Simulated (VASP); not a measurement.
```yaml
crystal:
  lattice:
    - [-1.64192, 1.64192, 1.64192]
    - [1.64192, -1.64192, 1.64192]
    - [1.64192, 1.64192, -1.64192]
  atoms:
    - { symbol: Ta, position: [0.00000, 0.00000, 0.00000] }
```

All values below come from PBEsol GGA, VASP's PBE PAW potentials (set 64) (plane waves; VASP). Run with 480 eV cut-off, 18×18×18 Γ-centred mesh, first-order Methfessel-Paxton smearing of 0.10 eV, potentials Ta_pv.

Unless said otherwise, spin-orbit coupling is left out, though it shifts the bands of the heavy elements here.

Each row applies one change to this cell, which was relaxed at other settings and keeps the small stress of the first row; at a fixed cut-off the stress holds a Pulay part, so it need not integrate to ΔE exactly. Stress is in GPa, positive when the cell is compressed.

| change | ΔE (meV/atom) | σxx | σyy | σzz | largest shear component, with its sign (GPa) | largest force (eV/Å) |
|---|---|---|---|---|---|---|
| none | 0.0 | -0.50 | -0.50 | -0.50 | 0.00 | 0.000 |
| biaxial strain of +0.5 % in the xy plane | 1.6 | -2.67 | -2.67 | -2.17 | 0.00 | 0.000 |
| biaxial strain of -0.5 % in the xy plane | 0.7 | 1.75 | 1.75 | 1.28 | 0.00 | 0.000 |
| biaxial strain of +1.0 % in the xy plane | 5.7 | -4.79 | -4.79 | -3.72 | 0.00 | 0.000 |
| biaxial strain of -1.0 % in the xy plane | 4.0 | 4.17 | 4.17 | 3.09 | 0.00 | 0.000 |
| biaxial strain of +1.5 % in the xy plane | 12.1 | -6.80 | -6.80 | -5.25 | 0.00 | 0.000 |
| biaxial strain of -1.5 % in the xy plane | … | … | … | … | … | … |
| biaxial strain of +2.0 % in the xy plane | 20.8 | -8.68 | -8.68 | -6.78 | 0.00 | 0.000 |
| biaxial strain of -2.0 % in the xy plane | … | … | … | … | … | … |
| biaxial strain of +2.5 % in the xy plane | 31.5 | -10.46 | -10.46 | -8.27 | 0.00 | 0.000 |
| biaxial strain of -2.5 % in the xy plane | 30.8 | 12.48 | 12.48 | 8.64 | 0.00 | 0.000 |
| biaxial strain of +3.0 % in the xy plane | 44.3 | -12.15 | -12.15 | -9.71 | 0.00 | 0.000 |
| biaxial strain of -3.0 % in the xy plane | 45.9 | 15.45 | 15.45 | 10.69 | 0.00 | 0.000 |

Question: What belongs in the gaps?

Answer: 
- biaxial strain of -1.5 % in the xy plane, ΔE (meV/atom): 9.9
- biaxial strain of -1.5 % in the xy plane, σxx: 6.79
- biaxial strain of -1.5 % in the xy plane, σyy: 6.79
- biaxial strain of -1.5 % in the xy plane, σzz: 4.90
- biaxial strain of -1.5 % in the xy plane, largest shear component, with its sign (GPa): 0.00
- biaxial strain of -1.5 % in the xy plane, largest force (eV/Å): 0.000
- biaxial strain of -2.0 % in the xy plane, ΔE (meV/atom): 18.9
- biaxial strain of -2.0 % in the xy plane, σxx: 9.58
- biaxial strain of -2.0 % in the xy plane, σyy: 9.58
- biaxial strain of -2.0 % in the xy plane, σzz: 6.73
- biaxial strain of -2.0 % in the xy plane, largest shear component, with its sign (GPa): 0.00
- biaxial strain of -2.0 % in the xy plane, largest force (eV/Å): 0.000

Failed runs are left out, and for metals the shear rows, which the mesh's noise covers.

The compound is Ta in the bcc structure.
